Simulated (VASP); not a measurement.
Method: PBE GGA, VASP's PBE PAW potentials (set 64) (plane waves; VASP).

The input files of a VASP run:

### KPOINTS
```
Automatic mesh
0
Gamma
10 10 10
0 0 0
```

### INCAR
```
# general
SYSTEM  = P
PREC    = Accurate
ENCUT   = 500
LREAL   = .FALSE.
LASPH   = .TRUE.

# electronic loop
EDIFF   = 1E-6
NELM    = 100
ALGO    = Normal

# smearing
ISMEAR  = 1
SIGMA   = 0.1

# functional
GGA     = PE

# ions
IBRION  = 2
NSW     = 40
ISIF    = 3
EDIFFG  = -0.02
PSTRESS = 450

# output
LWAVE   = .FALSE.
LCHARG  = .FALSE.
```

POSCAR:
```
P
1
    1.5932890088    -4.4670933638    -0.0000000000
    1.5932890088     4.4670933638     0.0000000000
    0.0000000000    -0.0000000000     3.2127249009
P
4
Direct
  0.1227398608   0.8772601392   0.9996507410
  0.3772601392   0.6227398608   0.4996507410
  0.6227398608   0.3772601392   0.5003492590
  0.8772601392   0.1227398608   0.0003492590
```

POTCAR, in this order: P (PBE.64 set). Program: vasp_std.

What VASP printed:

OSZICAR:
```
       N       E                     dE             d eps       ncg     rms          rms(c)
DAV:   1     0.599931454211E+02    0.59993E+02   -0.92028E+03  5216   0.126E+03
DAV:   2    -0.157496597606E+02   -0.75743E+02   -0.73475E+02  6842   0.187E+02
DAV:   3    -0.188530070572E+02   -0.31033E+01   -0.30110E+01  6844   0.373E+01
DAV:   4    -0.188851015043E+02   -0.32094E-01   -0.32061E-01  6278   0.425E+00
DAV:   5    -0.188855435128E+02   -0.44201E-03   -0.44195E-03  6902   0.381E-01    0.141E+01
DAV:   6    -0.188187129732E+02    0.66831E-01   -0.67158E-02  6014   0.164E+00    0.841E+00
DAV:   7    -0.187927512804E+02    0.25962E-01   -0.43286E-02  6438   0.148E+00    0.294E-01
DAV:   8    -0.187926423202E+02    0.10896E-03   -0.25215E-03  6204   0.359E-01    0.179E-01
DAV:   9    -0.187926849339E+02   -0.42614E-04   -0.24226E-04  6516   0.121E-01    0.713E-02
DAV:  10    -0.187926829999E+02    0.19341E-05   -0.44366E-06  6510   0.166E-02    0.234E-02
DAV:  11    -0.187926838444E+02   -0.84450E-06   -0.14606E-06  4256   0.105E-02
   1 F= -.59479516E+01 E0= -.59480856E+01  d E =-.594795E+01
       N       E                     dE             d eps       ncg     rms          rms(c)
DAV:   1    -0.188108752424E+02   -0.18192E-01   -0.47628E-02  6152   0.144E+00    0.154E-01
DAV:   2    -0.188103864338E+02    0.48881E-03   -0.22428E-03  6450   0.369E-01    0.831E-02
DAV:   3    -0.188101036247E+02    0.28281E-03   -0.52474E-04  6540   0.158E-01    0.130E-02
DAV:   4    -0.188101065114E+02   -0.28867E-05   -0.48706E-05  6120   0.513E-02    0.997E-03
DAV:   5    -0.188101064150E+02    0.96415E-07   -0.93588E-07  4108   0.734E-03
   2 F= -.59483386E+01 E0= -.59485029E+01  d E =-.387007E-03
       N       E                     dE             d eps       ncg     rms          rms(c)
DAV:   1    -0.188056466863E+02    0.44598E-02   -0.34437E-03  6100   0.386E-01    0.413E-02
DAV:   2    -0.188056106775E+02    0.36009E-04   -0.16178E-04  6462   0.991E-02    0.224E-02
DAV:   3    -0.188055898351E+02    0.20842E-04   -0.38964E-05  6498   0.430E-02    0.350E-03
DAV:   4    -0.188055901566E+02   -0.32150E-06   -0.35420E-06  5182   0.139E-02
   3 F= -.59484008E+01 E0= -.59485595E+01  d E =-.449237E-03
       N       E                     dE             d eps       ncg     rms          rms(c)
DAV:   1    -0.188086801918E+02   -0.30904E-02   -0.28353E-02  5460   0.106E+00    0.911E-02
DAV:   2    -0.188087574689E+02   -0.77277E-04   -0.12568E-03  6642   0.289E-01    0.218E-02
DAV:   3    -0.188087499441E+02    0.75248E-05   -0.38433E-05  6446   0.436E-02    0.151E-02
DAV:   4    -0.188087499447E+02   -0.59208E-09   -0.61830E-06  6228   0.173E-02
   4 F= -.59486671E+01 E0= -.59488933E+01  d E =-.266326E-03
       N       E                     dE             d eps       ncg     rms          rms(c)
DAV:   1    -0.188085423855E+02    0.20756E-03   -0.14490E-04  5502   0.754E-02    0.411E-03
DAV:   2    -0.188085424927E+02   -0.10723E-06   -0.65331E-06  6504   0.209E-02
   5 F= -.59486691E+01 E0= -.59488915E+01  d E =-.268284E-03
       N       E                     dE             d eps       ncg     rms          rms(c)
DAV:   1    -0.188223652201E+02   -0.13823E-01   -0.34456E-03  6162   0.366E-01    0.480E-02
DAV:   2    -0.188223613733E+02    0.38468E-05   -0.11276E-04  6168   0.807E-02    0.293E-02
DAV:   3    -0.188223546040E+02    0.67693E-05   -0.69033E-06  6540   0.175E-02    0.930E-03
DAV:   4    -0.188223532489E+02    0.13552E-05   -0.15883E-06  3486   0.875E-03    0.306E-03
DAV:   5    -0.188223528994E+02    0.34943E-06   -0.16514E-07  3030   0.343E-03
   6 F= -.59487514E+01 E0= -.59489839E+01  d E =-.823288E-04
       N       E                     dE             d eps       ncg     rms          rms(c)
DAV:   1    -0.188233386040E+02   -0.98536E-03   -0.17502E-05  6240   0.262E-02    0.338E-03
DAV:   2    -0.188233385670E+02    0.37024E-07   -0.53786E-07  3300   0.573E-03
   7 F= -.59487517E+01 E0= -.59489829E+01  d E =-.825493E-04
       N       E                     dE             d eps       ncg     rms          rms(c)
DAV:   1    -0.188151603439E+02    0.81783E-02   -0.26514E-03  6288   0.325E-01    0.386E-02
DAV:   2    -0.188151587688E+02    0.15750E-05   -0.81742E-05  6156   0.658E-02    0.198E-02
DAV:   3    -0.188151551135E+02    0.36553E-05   -0.66132E-06  6420   0.180E-02    0.518E-03
DAV:   4    -0.188151553253E+02   -0.21183E-06   -0.86752E-07  3258   0.693E-03
   8 F= -.59488050E+01 E0= -.59489914E+01  d E =-.533461E-04
```

File OUTCAR:
```
------------------------ aborting loop because EDIFF is reached ----------------------------------------
  FORCE on cell =-STRESS in cart. coord.  units (eV):
  Direction    XX          YY          ZZ          XY          YZ          ZX
  --------------------------------------------------------------------------------------
  Total       12.8686124     12.8481675     12.8665120      0.0000000      0.0000000      0.0000000
  in kB      450.0791167    449.3640555    450.0056549      0.0000000      0.0000000      0.0000000
  external PRESSURE =      -0.1837243 kB  Pullay stress =     450.0000000 kB
  volume of cell :       45.81
      direct lattice vectors                 reciprocal lattice vectors
     1.587764868 -4.481843559  0.000000000     0.314908089 -0.111561234  0.000000000
     1.587764868  4.481843559 -0.000000000     0.314908089  0.111561234 -0.000000000
     0.000000000  0.000000000  3.218700473     0.000000000  0.000000000  0.310684392
 POSITION                                       TOTAL-FORCE (eV/Angst)
 -----------------------------------------------------------------------------------
      1.58776      3.38549      3.21869         0.000000     -0.002358      0.000037
      1.58776      1.09636      1.60934         0.000000      0.002358      0.000037
      1.58776     -1.09636      1.60936         0.000000     -0.002358     -0.000037
      1.58776     -3.38549      0.00001         0.000000      0.002358     -0.000037
 -----------------------------------------------------------------------------------
    total drift:                               -0.000000      0.000000     -0.000000
  FREE ENERGIE OF THE ION-ELECTRON SYSTEM (eV)
  ---------------------------------------------------
  free  energy   TOTEN  =       -18.8151553253 eV

  energy  without entropy=      -18.8157143848  energy(sigma->0) =      -18.81534168
  enthalpy is  TOTEN    =        -5.9488050010 eV   P V=       12.8663503243

 reached required accuracy - stopping structural energy minimisation
```
(Selected blocks of OUTCAR.)

**CONTCAR**
```
P
   1.00000000000000
     1.5877648677394158   -4.4818435585765224    0.0000000000000000
     1.5877648677394158    4.4818435585765224   -0.0000000000000000
     0.0000000000000000    0.0000000000000000    3.2187004730234769
  P
     4
Direct
     0.1223111067333015    0.8776888932666986    0.9999964318707972
     0.3776888932666985    0.6223111067333014    0.4999964318708042
     0.6223111067333014    0.3776888932666985    0.5000035681292028
     0.8776888932666986    0.1223111067333015    0.0000035681291957
```

Without a dispersion term in the relaxation, distances and binding between the weakly bound layers, chains or molecules are unreliable, and so is what depends on them.

The compound is P in the black structure. This run relaxes it under an external pressure of 45 GPa. Symmetry was kept, so distortions that lower it aren't found.
